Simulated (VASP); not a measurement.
# NaLuSe2 (CuAu-ordered zincblende type (invented)) (P-4m2) in VASP: a series of runs, part 2 of 2

VASP 6.6.1.

## 3. Relaxation of the atoms, PBEsol (strain hydro of +0.005)

Input file INCAR:

```
SYSTEM = NaLuSe2
PREC     = Accurate       ! precision mode
ENCUT    = 520            ! plane-wave cutoff, eV
EDIFF    = 1E-6           ! SCF threshold, eV
ISMEAR   = 0              ! smearing method
SIGMA    = 0.01           ! smearing width, eV
LREAL    = .FALSE.        ! projectors in reciprocal space
LASPH    = .TRUE.         ! aspherical terms in the spheres
NELM     = 80             ! most SCF steps
ALGO     = Normal         ! electronic algorithm
ISIF     = 2              ! what is computed and relaxed
LWAVE    = .FALSE.        ! write WAVECAR
LCHARG   = .FALSE.        ! write CHGCAR
GGA      = PS             ! functional
IBRION   = 2              ! ionic algorithm
NSW      = 50             ! ionic steps
EDIFFG   = -0.002         ! ionic threshold
```

Input file KPOINTS:

```
regular mesh
0
G
  4 4 4
  0 0 0
```

Input file POSCAR:

```
NaLuSe2
1.0
    4.3361434107      0.0000000000      0.0000000000
    0.0000000000      4.3361434107      0.0000000000
    0.0000000000      0.0000000000      6.8848012734
Na Lu Se
1 1 2
Direct
    0.0000000000      0.0000000000      0.0000000000
    0.5000000000      0.5000000000      0.5000000000
    0.0000000000      0.5000000000      0.2749639394
    0.5000000000      0.0000000000      0.7250360606
```

Potentials or basis: VASP PAW PBE potentials, release 64 (Na_pv, Lu, Se).

Started as:

```sh
$ cat potpaw_PBE.64/Na_pv/POTCAR potpaw_PBE.64/Lu/POTCAR potpaw_PBE.64/Se/POTCAR > POTCAR
$ mpirun -np 1 vasp_std > vasp.out
```

OUTCAR:

```text
SYSTEM = NaLuSe2
   PREC = Accurate
   ENCUT = 520
   EDIFF = 1E-6
   ISMEAR = 0
   LREAL = .FALSE.
   LASPH = .TRUE.
   NELM = 80
   ISIF = 2
   GGA = PS
   IBRION = 2
   NSW = 50
   EDIFFG = -0.002

 ion  position               nearest neighbor table
   1  0.000  0.000  0.000-
   2  0.500  0.500  0.500-   3 2.66   4 2.66   4 2.66   3 2.66
   3  0.000  0.500  0.275-   2 2.66   2 2.66
   4  0.500  0.000  0.725-   2 2.66   2 2.66

  LATTYP: Found a simple tetragonal cell.
 ALAT       =     4.3361434107
 C/A-ratio  =     1.5877706573

  Lattice vectors:

 A1 = (   4.3361434107,   0.0000000000,   0.0000000000)
[... 178 lines left out ...]

  FORCE on cell =-STRESS in cart. coord.  units (eV):
  Direction    XX          YY          ZZ          XY          YZ          ZX
  --------------------------------------------------------------------------------------
  -------------------------------------------------------------------------------------
  Total       -0.3148472     -0.3148472     -0.3570398      0.0000000      0.0000000      0.0000000
  in kB       -3.8968327     -3.8968327     -4.4190466      0.0000000      0.0000000      0.0000000
  external PRESSURE =      -4.0709040 kB  Pullay stress =       0.0000000 kB
[... 63 lines left out ...]
--------------------------------------- Ionic step        3  -------------------------------------------

 number of electron      44.0000017 magnetization

 Free energy of the ion-electron system (eV)
  ---------------------------------------------------
  ext. energy  EPLUGINS =         0.00000000
  ---------------------------------------------------
  free energy    TOTEN  =       -19.46416709 eV

  energy without entropy =      -19.46416709  energy(sigma->0) =      -19.46416709

 E-fermi :  -0.2950     XC(G=0):  -8.0818

 val. band max:       -0.3591461956   @ k =   0.0000   0.0000   0.5000
 cond. band min:       2.2457317516   @ k =   0.0000   0.0000   0.0000
 fundamental gap:      2.6048779472
 Fermi energy:        -0.2949824747

 k-point     1 :       0.0000    0.0000    0.0000
  band No.  band energies     occupation
      1     -55.4487      2.00000
      2     -26.1946      2.00000
      3     -26.1178      2.00000
      4     -26.1178      2.00000
      5     -22.6375      2.00000
      6     -22.6375      2.00000
[... 542 lines left out ...]
  FREE ENERGIE OF THE ION-ELECTRON SYSTEM (eV)
  ---------------------------------------------------
  free  energy   TOTEN  =       -19.4641670856 eV

  energy  without entropy=      -19.4641670856  energy(sigma->0) =      -19.46416709

 reached required accuracy - stopping structural energy minimisation
```

OSZICAR:

```text
N       E                     dE             d eps       ncg     rms          rms(c)
DAV:   1     0.353717673273E+03    0.35372E+03   -0.19264E+04  1176   0.411E+03
DAV:   2     0.306614245125E+02   -0.32306E+03   -0.31660E+03  1000   0.589E+02
DAV:   3    -0.166554790429E+02   -0.47317E+02   -0.45936E+02  1172   0.157E+02
[... 19 lines left out ...]
       N       E                     dE             d eps       ncg     rms          rms(c)
DAV:   1    -0.194640342102E+02   -0.48769E-04   -0.50494E-02   968   0.731E-01    0.768E-02
DAV:   2    -0.194641824359E+02   -0.14823E-03   -0.22439E-03  1058   0.229E-01    0.288E-02
DAV:   3    -0.194641707949E+02    0.11641E-04   -0.88875E-05  1374   0.509E-02    0.233E-02
DAV:   4    -0.194641665246E+02    0.42703E-05   -0.29544E-05  1268   0.263E-02    0.804E-03
DAV:   5    -0.194641670856E+02   -0.56096E-06   -0.34078E-06  1106   0.102E-02
   3 F= -.19464167E+02 E0= -.19464167E+02  d E =-.423536E-03
```

CONTCAR:

```text
NaLuSe2
   1.00000000000000
     4.3361434107000001    0.0000000000000000    0.0000000000000000
     0.0000000000000000    4.3361434107000001    0.0000000000000000
     0.0000000000000000    0.0000000000000000    6.8848012733999999
  Na              Lu              Se
     1     1     2
Direct
     0.0000000000000000    0.0000000000000000    0.0000000000000000
     0.5000000000000000    0.5000000000000000    0.5000000000000000
     0.0000000000000000    0.5000000000000000    0.2760918287029228
     0.5000000000000000    0.0000000000000000    0.7239081712970772

  0.00000000E+00  0.00000000E+00  0.00000000E+00
  0.00000000E+00  0.00000000E+00  0.00000000E+00
  0.00000000E+00  0.00000000E+00  0.00000000E+00
  0.00000000E+00  0.00000000E+00  0.00000000E+00
```

It took 84 s on 1 thread of Intel Xeon Platinum 8259CL at 2.50GHz (Skylake/Cascade Lake), shared host; peak memory 0.27 GiB.

Results:

- Free energy: -19.4642 eV
- Energy gained by relaxing: 0.1 meV/atom
- Ionic steps: 3
- Pressure after relaxing: -0.3 GPa
- Band gap on the k mesh: 2.60 eV (least direct gap 2.65 eV)

Step by step:
| step | energy change (eV) | largest force (eV/Å) | pressure (GPa) |
| --- | --- | --- | --- |
| 1 | 0.0000 | 0.0548 | -0.41 |
| 2 | -0.0002 | 0.0361 | -0.38 |
| 3 | -0.0004 | 0.0009 | -0.30 |

Final structure:
```xyz
4
Lattice="4.3361 0.0000 0.0000 0.0000 4.3361 0.0000 0.0000 0.0000 6.8848" Properties=species:S:1:pos:R:3 pbc="T T T"
Na    0.0000    0.0000    0.0000
Lu    2.1681    2.1681    3.4424
Se    0.0000    2.1681    1.9008
Se    2.1681    0.0000    4.9840
```

Caveat: the cell differs from its parent crystal (strain hydro of +0.005); the PAW data sets were made with another functional, which shifts forces and pressure a little; spin-orbit coupling is left out, which moves the levels of the heavy elements.
